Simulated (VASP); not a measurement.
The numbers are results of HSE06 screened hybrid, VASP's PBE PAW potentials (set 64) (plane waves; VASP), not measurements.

VASP ran on this input.

**INCAR**
```
SYSTEM = Al32HO47
PREC = Normal
ENCUT = 400
EDIFF = 1E-5
NELM = 50
ALGO = Normal
LREAL = Auto
LASPH = .TRUE.
ISMEAR = 0
SIGMA = 0.05
GGA = PE
LWAVE = .FALSE.
LCHARG = .FALSE.
NELMIN = 4
ISYM = 0
NELECT = 378.0
HFSCREEN = 0.2
AEXX = 0.25
LHFCALC = .TRUE.
PRECFOCK = Fast
ISIF = 0
```

File KPOINTS:
```
Regular mesh
0
Gamma
  1 1 1
0 0 0
```

File POSCAR:
```
Al32HO47
1.0
  4.8050300000   2.7741860000   8.7441660000
 -4.8050300000   2.7741860000   8.7441660000
  0.0000000000  -5.5483700000   8.7441660000
Al O H
32 47 1
Cart
 -0.0049223890   0.0028746931   1.9379763511
 -0.0509966478   0.0704502129  11.1087680846
 -0.0037677739  -0.0265309861   4.6250379223
 -0.0016783739   0.0002817709   8.4660853908
  0.0205772969  -2.7643948362   6.3294981892
 -0.0020364688  -2.7696572409  15.5811041378
  0.0002577351  -2.7695651290   9.0023923498
 -0.0507770248  -2.8399206579  12.9392777655
 -2.4085172176   1.3788326012   6.3133689454
 -2.3918240701   1.3899494873  15.5495943791
 -2.4082634145   1.3997806235   8.9907270439
 -2.3980768441   1.3953158323  12.8747159801
 -2.4050296236  -1.3893059005  10.6815114001
 -2.4173638175  -1.3777800665  19.9306529647
 -2.4048036685  -1.3799600045  13.3658081928
 -2.3960362526  -1.3822703063  17.2445042206
  2.4082640055   1.3857372927   6.3102605955
  2.4088524185   1.3864604707  15.5488270375
  2.4079846401   1.3934680188   8.9934509364
  2.3870773343   1.3834198081  12.8626856892
  2.4860828089  -1.3737996831  10.6161532249
  2.4068991843  -1.3904357576  19.9176554143
  2.4864445522  -1.3951428794  13.4316929653
  2.4127277270  -1.3851025480  17.2426829009
 -0.0039129368   2.8051609116  10.6792297088
  0.0169951898   2.7850857260  19.9199794868
 -0.0050807412   2.7762118403  13.3657832693
  0.0128052733   2.7739950596  17.2311914561
  0.0002353533   0.0001545035  15.0455141279
  0.0133385999   0.0048837480  24.3064142917
  0.0197785683  -0.0052935325  17.7189358285
  0.0164160972  -0.0057010124  21.6176418834
  0.9413604782   1.3895582275   7.6517578741
 -0.9370825734  -1.4075129037   5.4613276195
 -1.6660925277   0.1107359418   7.6498722087
  1.6656652971  -0.1078526553   5.4670024407
  0.7430397097  -1.4934222090   7.6537207444
 -0.7341601085   1.4796018454   5.4844265809
 -0.9273501447  -4.1596006687   9.8390096900
 -1.6561122671  -2.6613265131  12.0265046086
  1.6524051831  -2.8457887727   9.8779599181
  0.7270288332  -4.2557545703  12.0312986824
 -0.7266009078  -1.2657377700   9.8558986698
 -1.4753504246   2.7852667495  12.0223790621
 -3.3221561333   0.0089162683   9.8397439752
 -4.0703950306   1.5025210241  12.0293341804
 -0.7339742436   1.2989772168   9.8198459662
 -1.6566093864  -0.1077507250  12.0209225936
 -3.1409766419   2.9026692816   9.8432745276
 -1.4698714877  -0.0001685692  16.3961424818
 -3.3216417592  -2.7776217938  14.2092808717
 -4.0589653029  -1.2661354882  16.4114962186
 -0.7261503219  -1.5032741602  14.1911206275
 -1.6660841492  -2.8807111204  16.3987215762
 -3.1310796515   0.1154027041  14.2109339370
  3.3291652609   2.7682754930  12.0261658211
  1.4658375852  -0.0141545223   9.8628477293
  0.7268578871   1.4854078212  12.0175066466
  4.0662631108   1.2701045089   9.8469663879
  3.0909525577  -0.1467097880  12.0155812600
  1.6651313987   2.8863165031   9.8374621825
  3.3355527540   0.0044811816  16.3966539141
  1.4662600233  -2.7556449681  14.1841006143
  0.7429632035  -1.2765359600  16.3937903282
  4.1089002274  -1.4959627432  14.2274101318
  3.1412614913  -2.8813056821  16.3881123172
  1.6527452072   0.0767920718  14.1713723186
  0.9330838582   4.1633804214  16.3966651923
 -0.9274366766   1.3897598624  14.2084285315
 -1.6632900838   2.8864486758  16.4037579115
  1.6630773133   2.6505521117  14.2056345606
  0.7451667663   1.2708275625  16.3810152635
 -0.7381964480   4.2833565737  14.2013778534
  0.9277729739   1.3891565645  20.7685429055
 -0.9371016086  -1.3613117924  18.5880755735
 -1.7132863273   0.1523332390  20.7771253639
  1.6737627981  -0.1108822798  18.5810619750
  0.7345100987  -1.4975735727  20.7635999185
 -0.6963031371   1.5012321102  18.5657834039
  0.8230129809  -1.3855096096  12.0238477882
```

POTCAR, in this order: Al O H (PBE.64 set). Program: vasp_gam. Read from the step before: WAVECAR.

What VASP printed:

OSZICAR:
```
       N       E                     dE             d eps       ncg     rms          rms(c)
DAV:   1    -0.724591364342E+03   -0.72459E+03   -0.17479E+01   536   0.888E+00    0.370E+01
DAV:   2    -0.724726571675E+03   -0.13521E+00   -0.54429E-01   560   0.167E+00    0.286E+01
DAV:   3    -0.724698284771E+03    0.28287E-01   -0.31833E-02   544   0.376E-01    0.186E+01
DAV:   4    -0.724689781290E+03    0.85035E-02   -0.57773E-03   536   0.160E-01    0.112E+01
DAV:   5    -0.724686825806E+03    0.29555E-02   -0.10018E-03   528   0.827E-02    0.664E+00
DAV:   6    -0.724685800745E+03    0.10251E-02   -0.35373E-04   528   0.525E-02    0.389E+00
DAV:   7    -0.724685464939E+03    0.33581E-03   -0.11855E-04   520   0.299E-02    0.226E+00
DAV:   8    -0.724685355242E+03    0.10970E-03   -0.39829E-05   432   0.167E-02    0.131E+00
DAV:   9    -0.724685321217E+03    0.34025E-04   -0.15738E-05   328   0.112E-02    0.765E-01
DAV:  10    -0.724685311312E+03    0.99046E-05   -0.69643E-06   272   0.723E-03
   1 F= -.72468531E+03 E0= -.72468531E+03  d E =-.914953E-13
```

**OUTCAR**
```
------------------------ aborting loop because EDIFF is reached ----------------------------------------
  volume of cell :      699.36
      direct lattice vectors                 reciprocal lattice vectors
     4.805030000  2.774186000  8.744166000     0.104057623  0.060077697  0.038120650
    -4.805030000  2.774186000  8.744166000    -0.104057623  0.060077697  0.038120650
     0.000000000 -5.548370000  8.744166000     0.000000000 -0.120155395  0.038120664
 POSITION                                       TOTAL-FORCE (eV/Angst)
 -----------------------------------------------------------------------------------
     -0.00492      0.00287      1.93798         0.000017      0.010912      0.034284
     -0.05100      0.07045     11.10877        -0.122328      0.165100     -0.136274
     -0.00377     -0.02653      4.62504         0.005967     -0.004259     -0.032613
     -0.00168      0.00028      8.46609        -0.000831     -0.001692      0.012549
      0.02058     -2.76439      6.32950         0.013004      0.005838      0.031508
     -0.00204     -2.76966     15.58110         0.002272     -0.005237     -0.005609
      0.00026     -2.76957      9.00239         0.004801     -0.002524     -0.032848
     -0.05078     -2.83992     12.93928        -0.121242     -0.166081      0.133666
     -2.40852      1.37883      6.31337        -0.002101      0.002272      0.026503
     -2.39182      1.38995     15.54959        -0.005225      0.000589     -0.036322
     -2.40826      1.39978      8.99073        -0.001581     -0.000255     -0.025606
     -2.39808      1.39532     12.87472        -0.004774     -0.004481      0.033033
     -2.40503     -1.38931     10.68151        -0.010922     -0.001243      0.034205
     -2.41736     -1.37778     19.93065        -0.013244     -0.012439     -0.024875
     -2.40480     -1.37996     13.36581        -0.016709     -0.000755     -0.032232
     -2.39604     -1.38227     17.24450         0.004659     -0.014879      0.011022
      2.40826      1.38574      6.31026         0.000371     -0.015500      0.036672
      2.40885      1.38646     15.54883         0.005651      0.015973     -0.015601
      2.40798      1.39347      8.99345        -0.000232      0.014547     -0.038502
      2.38708      1.38342     12.86269        -0.010038      0.004698      0.024899
      2.48608     -1.37380     10.61615         0.132489      0.003306     -0.074449
      2.40690     -1.39044     19.91766        -0.008380      0.002066     -0.030554
      2.48644     -1.39514     13.43169         0.130937      0.001798      0.083268
      2.41273     -1.38510     17.24268        -0.002040     -0.004779      0.037460
     -0.00391      2.80516     10.67923         0.009946      0.008998      0.036977
      0.01700      2.78509     19.91998         0.023395      0.004241     -0.037478
     -0.00508      2.77621     13.36578        -0.000415     -0.008058     -0.031762
      0.01281      2.77400     17.23119         0.000291     -0.006919      0.023385
      0.00024      0.00015     15.04551         0.005471      0.002092      0.028356
      0.01334      0.00488     24.30641        -0.003316      0.008867     -0.027404
      0.01978     -0.00529     17.71894         0.016638     -0.000825     -0.033870
      0.01642     -0.00570     21.61764         0.031146     -0.008909      0.034932
      0.94136      1.38956      7.65176         0.030513     -0.000328     -0.000867
     -0.93708     -1.40751      5.46133        -0.040282      0.006865      0.004242
     -1.66609      0.11074      7.64987        -0.006241      0.039179     -0.012292
      1.66567     -0.10785      5.46700         0.018711     -0.039401     -0.000734
      0.74304     -1.49342      7.65372        -0.030240     -0.036877     -0.000613
     -0.73416      1.47960      5.48443         0.030222      0.069823     -0.040738
     -0.92735     -4.15960      9.83901        -0.048231      0.000233      0.006750
     -1.65611     -2.66133     12.02650        -0.013030      0.025578      0.019912
      1.65241     -2.84579      9.87796         0.039980     -0.030059     -0.004028
      0.72703     -4.25575     12.03130        -0.025519     -0.018469      0.012232
     -0.72660     -1.26574      9.85590         0.022834      0.054309      0.008946
     -1.47535      2.78527     12.02238         0.040325      0.000269     -0.003476
     -3.32216      0.00892      9.83974        -0.041558     -0.000397     -0.003619
     -4.07040      1.50252     12.02933        -0.031650      0.024027     -0.001696
     -0.73397      1.29898      9.81985         0.026246     -0.063337      0.038997
     -1.65661     -0.10775     12.02092        -0.012777     -0.028725     -0.018240
     -3.14098      2.90267      9.84327         0.019086      0.039394     -0.002022
     -1.46987     -0.00017     16.39614         0.046726      0.005316      0.009653
     -3.32164     -2.77762     14.20928        -0.043261     -0.005354      0.001075
     -4.05897     -1.26614     16.41150        -0.015868      0.039958      0.007768
     -0.72615     -1.50327     14.19112         0.022597     -0.060645     -0.000573
     -1.66608     -2.88071     16.39872        -0.003740     -0.032216      0.009273
     -3.13108      0.11540     14.21093         0.023829      0.036753      0.001672
      3.32917      2.76828     12.02617         0.045579     -0.005468      0.004255
      1.46584     -0.01415      9.86285        -0.036832     -0.012573      0.034593
      0.72686      1.48541     12.01751        -0.025603      0.028851     -0.017574
      4.06626      1.27010      9.84697         0.029912     -0.032022      0.009126
      3.09095     -0.14671     12.01558        -0.022623     -0.050070     -0.000523
      1.66513      2.88632      9.83746         0.025669      0.044644     -0.002948
      3.33555      0.00448     16.39665         0.042668     -0.003562     -0.010685
      1.46626     -2.75564     14.18410        -0.041187      0.017524     -0.026627
      0.74296     -1.27654     16.39379        -0.032629      0.043694      0.006556
      4.10890     -1.49596     14.22741        -0.029631     -0.047470     -0.011581
      3.14126     -2.88131     16.38811        -0.009207     -0.037198      0.002703
      1.65275      0.07679     14.17137         0.043248      0.022208     -0.001826
      0.93308      4.16338     16.39667         0.047040      0.003428     -0.002555
     -0.92744      1.38976     14.20843        -0.047128      0.002978      0.004439
     -1.66329      2.88645     16.40376        -0.011352      0.034085      0.002466
      1.66308      2.65055     14.20563         0.026437     -0.041199     -0.001516
      0.74517      1.27083     16.38102        -0.012451     -0.042222     -0.001559
     -0.73820      4.28336     14.20138         0.026377      0.032110     -0.006442
      0.92777      1.38916     20.76854         0.035663      0.004253     -0.004437
     -0.93710     -1.36131     18.58808        -0.037989     -0.010029     -0.014466
     -1.71329      0.15233     20.77713        -0.029349      0.045666      0.000411
      1.67376     -0.11088     18.58106         0.020094     -0.035628     -0.000097
      0.73451     -1.49757     20.76360        -0.027962     -0.025033     -0.002680
     -0.69630      1.50123     18.56578        -0.026611      0.040734      0.003692
      0.82301     -1.38551     12.02385        -0.024481      0.003941     -0.001063
 -----------------------------------------------------------------------------------
    total drift:                                0.019313     -0.002585     -0.004950
  FREE ENERGIE OF THE ION-ELECTRON SYSTEM (eV)
  ---------------------------------------------------
  free  energy   TOTEN  =      -724.6853113122 eV

  energy  without entropy=     -724.6853113122  energy(sigma->0) =     -724.68531131

  exchange ACFDT corr.  =         0.00000000  see jH, gK, PRB 81, 115126
```
(Selected blocks of OUTCAR.)

The cell is charged, with a uniform compensating background. The supercell is sampled at Γ alone, which is coarse: total energies, pressure and levels can be off, energies of defects by several tenths of an eV.

The cell is a supercell of corundum (α-Al₂O₃) with a defect: one hydrogen in place of an oxygen, charge +1. The cell's shape comes from a PBE relaxation. The run is not spin-polarised, so no state with unpaired spins was tried.
